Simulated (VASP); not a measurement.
All values below come from LDA (Ceperley-Alder, Perdew-Zunger), VASP's LDA PAW potentials (set 64) (plane waves; VASP 6.6.1).

The input files of a VASP run:

INCAR:
```
# general
SYSTEM             =InAs
PREC               =Accurate
ENCUT              =500
LREAL              =.FALSE.
LASPH              =.TRUE.

# electronic loop
EDIFF              =1E-6
NELM               =100
ALGO               =Normal
LMAXMIX            =4

# smearing
ISMEAR             =1
SIGMA              =0.1

# ions
IBRION             =2
NSW                =30
ISIF               =3
EDIFFG             =-0.01

# output
LWAVE              =.FALSE.
LCHARG             =.FALSE.

# other
LATTICE_CONSTRAINTS=.FALSE. .FALSE. .TRUE.
```

KPOINTS:
```
Automatic mesh
0
Gamma
5 7 7
0 0 0
```

POSCAR:
```
InAs
1
    5.8364394209     0.0000000000     0.0000000000
    0.0000000000     4.1417203911     0.0000000000
    0.0000000000     0.0000000000     4.3760703976
In As
2 2
Direct
  0.0053016060   1.0000000000   0.0000000000
  0.5053016060   0.5000000000   0.5000000000
  0.2446983940   1.0000000000   0.5000000000
  0.7446983940   0.5000000000   1.0000000000
```

POTCAR, in this order: In_d As (LDA.64 set). Program: vasp_std.

Output

**OSZICAR**
```
       N       E                     dE             d eps       ncg     rms          rms(c)
DAV:   1     0.295699323923E+03    0.29570E+03   -0.16409E+04  2112   0.179E+03
DAV:   2     0.114288646213E+02   -0.28427E+03   -0.27976E+03  2154   0.417E+02
DAV:   3    -0.174910801386E+02   -0.28920E+02   -0.28653E+02  2608   0.150E+02
DAV:   4    -0.185952935804E+02   -0.11042E+01   -0.11024E+01  2494   0.317E+01
DAV:   5    -0.186516103365E+02   -0.56317E-01   -0.56313E-01  3280   0.643E+00    0.721E+00
DAV:   6    -0.180698528570E+02    0.58176E+00   -0.11112E+00  2922   0.160E+01    0.388E+00
DAV:   7    -0.179899790869E+02    0.79874E-01   -0.48068E-01  3252   0.504E+00    0.874E-01
DAV:   8    -0.179821366736E+02    0.78424E-02   -0.51276E-02  3228   0.299E+00    0.500E-01
DAV:   9    -0.179816175836E+02    0.51909E-03   -0.27671E-03  3246   0.676E-01    0.258E-01
DAV:  10    -0.179815579624E+02    0.59621E-04   -0.66653E-04  2956   0.366E-01    0.908E-02
DAV:  11    -0.179815435059E+02    0.14457E-04   -0.28779E-04  2910   0.265E-01    0.332E-02
DAV:  12    -0.179815399930E+02    0.35129E-05   -0.20162E-05  2990   0.382E-02    0.947E-03
DAV:  13    -0.179815400908E+02   -0.97819E-07   -0.20655E-06  1910   0.913E-03
   1 F= -.17981540E+02 E0= -.17981479E+02  d E =-.179815E+02
```

**OUTCAR**
```
------------------------ aborting loop because EDIFF is reached ----------------------------------------
  FORCE on cell =-STRESS in cart. coord.  units (eV):
  Direction    XX          YY          ZZ          XY          YZ          ZX
  --------------------------------------------------------------------------------------
  Total        1.9314778      2.7103778     -0.0226564      0.0000000      0.0000000      0.0000000
  in kB       29.2541339     41.0513421     -0.3431535      0.0000000      0.0000000      0.0000000
  external PRESSURE =      23.3207742 kB  Pullay stress =       0.0000000 kB
  volume of cell :      105.78
      direct lattice vectors                 reciprocal lattice vectors
     5.836439421  0.000000000  0.000000000     0.171337339  0.000000000  0.000000000
     0.000000000  4.141720391  0.000000000     0.000000000  0.241445560  0.000000000
     0.000000000  0.000000000  4.376070398     0.000000000  0.000000000  0.228515519
  FREE ENERGIE OF THE ION-ELECTRON SYSTEM (eV)
  ---------------------------------------------------
  free  energy   TOTEN  =       -17.9815400908 eV

  energy  without entropy=      -17.9813568709  energy(sigma->0) =      -17.98147902

 reached required accuracy - stopping structural energy minimisation
```
(Selected blocks of OUTCAR.)

The compound is InAs in the zinc blende structure. This is a bulk cell without vacuum that stands for a (110) film: it is held at an in-plane strain of -3 % and -3 %, and only the axis normal to the plane may relax.
